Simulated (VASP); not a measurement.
These are PBE GGA, VASP's PBE PAW potentials (set 64) (plane waves; VASP) values and carry that method's errors.

VASP ran on this input.

**INCAR**
```
SYSTEM=Al31As32
PREC=Normal; ENCUT=400; LREAL=Auto
LASPH=.TRUE.; ISYM=0; NELECT=255.0
EDIFF=1E-5; NELM=100; NELMIN=4
ALGO=Fast; LMAXMIX=4
ISMEAR=0; SIGMA=0.05
GGA=PE
ISPIN=2; MAGMOM=63*0.0476; NUPDOWN=3
IBRION=2; NSW=60; ISIF=2
EDIFFG=-0.03
LWAVE=.FALSE.; LCHARG=.FALSE.; LORBIT=10
```

**POSCAR**
```
Al31As32
1
   11.4648462108     0.0000000000     0.0000000000
    0.0000000000    11.4648462108    -0.0000000000
   -0.0000000000    -0.0000000000    11.4648462108
Al As
31 32
Direct
  0.5000000000   0.0000000000   0.0000000000
  0.7500000000   0.2500000000   0.0000000000
  0.7500000000   0.0000000000   0.2500000000
  0.0000000000   0.0000000000   0.0000000000
  0.2500000000   0.2500000000   0.0000000000
  0.5000000000   0.5000000000   0.0000000000
  0.7500000000   0.7500000000   0.0000000000
  0.2500000000   0.0000000000   0.2500000000
  0.5000000000   0.2500000000   0.2500000000
  0.7500000000   0.5000000000   0.2500000000
  0.5000000000   0.0000000000   0.5000000000
  0.7500000000   0.2500000000   0.5000000000
  0.7500000000   0.0000000000   0.7500000000
  0.0000000000   0.5000000000   0.0000000000
  0.2500000000   0.7500000000   0.0000000000
  0.0000000000   0.2500000000   0.2500000000
  0.2500000000   0.5000000000   0.2500000000
  0.5000000000   0.7500000000   0.2500000000
  0.0000000000   0.0000000000   0.5000000000
  0.2500000000   0.2500000000   0.5000000000
  0.7500000000   0.7500000000   0.5000000000
  0.2500000000   0.0000000000   0.7500000000
  0.5000000000   0.2500000000   0.7500000000
  0.7500000000   0.5000000000   0.7500000000
  0.0000000000   0.7500000000   0.2500000000
  0.0000000000   0.5000000000   0.5000000000
  0.2500000000   0.7500000000   0.5000000000
  0.0000000000   0.2500000000   0.7500000000
  0.2500000000   0.5000000000   0.7500000000
  0.5000000000   0.7500000000   0.7500000000
  0.0000000000   0.7500000000   0.7500000000
  0.6250000000   0.1250000000   0.1250000000
  0.8750000000   0.3750000000   0.1250000000
  0.8750000000   0.1250000000   0.3750000000
  0.1250000000   0.1250000000   0.1250000000
  0.3750000000   0.3750000000   0.1250000000
  0.6250000000   0.6250000000   0.1250000000
  0.8750000000   0.8750000000   0.1250000000
  0.3750000000   0.1250000000   0.3750000000
  0.6254120000   0.3791280000   0.3785100000
  0.8750000000   0.6250000000   0.3750000000
  0.6250000000   0.1250000000   0.6250000000
  0.8750000000   0.3750000000   0.6250000000
  0.8750000000   0.1250000000   0.8750000000
  0.1250000000   0.6250000000   0.1250000000
  0.3750000000   0.8750000000   0.1250000000
  0.1250000000   0.3750000000   0.3750000000
  0.3759340000   0.6266860000   0.3753560000
  0.6250000000   0.8750000000   0.3750000000
  0.1250000000   0.1250000000   0.6250000000
  0.3760720000   0.3791380000   0.6264630000
  0.6245310000   0.6225660000   0.6284070000
  0.8750000000   0.8750000000   0.6250000000
  0.3750000000   0.1250000000   0.8750000000
  0.6250000000   0.3750000000   0.8750000000
  0.8750000000   0.6250000000   0.8750000000
  0.1250000000   0.8750000000   0.3750000000
  0.1250000000   0.6250000000   0.6250000000
  0.3750000000   0.8750000000   0.6250000000
  0.1250000000   0.3750000000   0.8750000000
  0.3750000000   0.6250000000   0.8750000000
  0.6250000000   0.8750000000   0.8750000000
  0.1250000000   0.8750000000   0.8750000000
```

File KPOINTS:
```
kpoints
0
G
1 1 1
0 0 0
```

POTCAR, in this order: Al As (PBE.64 set). Program: vasp_gam.

The cell is charged, with a uniform compensating background. NUPDOWN holds the moment at 3 μB, a high-spin excited state: an Al vacancy of charge -2 has a single hole, so its low-spin state has 1 μB. The supercell is sampled at Γ alone, which is coarse: total energies, pressure and levels can be off, energies of defects by several tenths of an eV.

### Question
Predict the energy per atom (σ→0) in this high-spin state.

### Answer

```yaml
energy per atom (σ→0): -4.452 eV/atom
```

OSZICAR:
```
...
RMM:   4    -0.280484126959E+03   -0.64024E-06   -0.26478E-05   409   0.977E-03
  25 F= -.28048413E+03 E0= -.28046990E+03  d E =-.133237E-02  mag=     3.0000
       N       E                     dE             d eps       ncg     rms          rms(c)
DAV:   1    -0.280484642658E+03   -0.51634E-03   -0.25977E-02   672   0.298E-01    0.544E-02
RMM:   2    -0.280484765860E+03   -0.12320E-03   -0.16309E-03   640   0.718E-02    0.214E-02
RMM:   3    -0.280484799564E+03   -0.33705E-04   -0.26738E-04   647   0.314E-02    0.207E-02
RMM:   4    -0.280484799086E+03    0.47816E-06   -0.49636E-05   483   0.137E-02
  26 F= -.28048480E+03 E0= -.28047059E+03  d E =-.672127E-03  mag=     3.0000
```

The cell is a supercell with a defect, built from AlAs (zinc blende): vac_Al, charge -2.
